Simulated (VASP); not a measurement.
Consider the following.

```xyz
2
Lattice="3.9956 0.0000 0.0000 0.0000 3.9956 0.0000 0.0000 0.0000 3.9956" Properties=species:S:1:pos:R:3 pbc="T T T"
Tl     0.0000     0.0000     0.0000
Br     1.9978     1.9978     1.9978
```

Calculation: r2SCAN meta-GGA, VASP's PBE PAW potentials (set 64) (plane waves; VASP). Settings: 520 eV cut-off, 8×8×8 Γ-centred mesh, tetrahedra with Blöchl corrections, potentials Tl_d Br.

Unless said otherwise, spin-orbit coupling is left out, though it shifts the bands of the heavy elements here.

Q: Give the energies of bands 7 to 13 at the high-symmetry points, in eV from the valence-band maximum.

A: 
```json
[
 {"band": "7", "Γ": "-4.56", "X": "-5.51", "M": "-3.70", "R": "-2.73"},
 {"band": "8", "Γ": "-1.30", "X": "-0.82", "M": "-2.89", "R": "-1.94"},
 {"band": "9", "Γ": "-1.30", "X": "-0.82", "M": "-2.89", "R": "-1.94"},
 {"band": "10", "Γ": "-1.30", "X": "0.00", "M": "-0.74", "R": "-1.94"},
 {"band": "11", "Γ": "7.59", "X": "2.33", "M": "5.26", "R": "2.57"},
 {"band": "12", "Γ": "7.59", "X": "6.24", "M": "5.26", "R": "2.57"},
 {"band": "13", "Γ": "7.69", "X": "6.24", "M": "7.85", "R": "2.57"}
]
```

The gap is direct, 2.33 eV, from the valence maximum at X to the conduction minimum at X.

The compound is TlBr in the CsCl type structure. It was relaxed first.
